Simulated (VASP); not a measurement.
Consider the following.

```yaml
crystal:
  lattice:
    - [-1.66158, 1.66158, 3.80096]
    - [1.66158, -1.66158, 3.80096]
    - [1.66158, 1.66158, -3.80096]
  atoms:
    - { symbol: Co, position: [0.70792, 0.70792, 0.00000] }
    - { symbol: Co, position: [0.45792, 0.95792, 0.50000] }
    - { symbol: Si, position: [0.20808, 0.20808, 0.00000] }
    - { symbol: Si, position: [0.95808, 0.45808, 0.50000] }
```

All values below come from PBEsol GGA, VASP's PBE PAW potentials (set 64) (plane waves; VASP). Settings: 480 eV cut-off, 12×12×12 Γ-centred mesh, first-order Methfessel-Paxton smearing of 0.10 eV, potentials Co Si.

Each row applies one change to this cell, which was relaxed at other settings and keeps the small stress of the first row; at a fixed cut-off the stress holds a Pulay part, so it need not integrate to ΔE exactly. Stress is in GPa, positive when the cell is compressed.

```json
[
 {"change": "none", "ΔE (meV/atom)": "0.0", "σxx": "0.27", "σyy": "0.27", "σzz": "0.14", "largest shear component, with its sign (GPa)": "0.00", "largest force (eV/Å)": "0.002"},
 {"change": "biaxial strain of +1.0 % in the xy plane", "ΔE (meV/atom)": "3.4", "σxx": "-5.46", "σyy": "-5.46", "σzz": "-2.81", "largest shear component, with its sign (GPa)": "0.00", "largest force (eV/Å)": "0.002"},
 {"change": "uniaxial strain of -0.5 % along y", "ΔE (meV/atom)": "0.4", "σxx": "1.35", "σyy": "2.20", "σzz": "0.90", "largest shear component, with its sign (GPa)": "0.00", "largest force (eV/Å)": "0.042"},
 {"change": "isotropic strain of -4.0 %", "ΔE (meV/atom)": "134.5", "σxx": "40.99", "σyy": "40.99", "σzz": "36.57", "largest shear component, with its sign (GPa)": "0.00", "largest force (eV/Å)": "0.004"}
]
```

Failed runs are left out, and for metals the shear rows, which the mesh's noise covers.

The structure was generated: CoSi was put into the NbAs type (I4_1md) and relaxed, which took it out of that type into a denser, nearly close-packed arrangement. This is a hypothetical cell and need not be a known phase of CoSi. The run is not spin-polarised, so no magnetic state was tried.
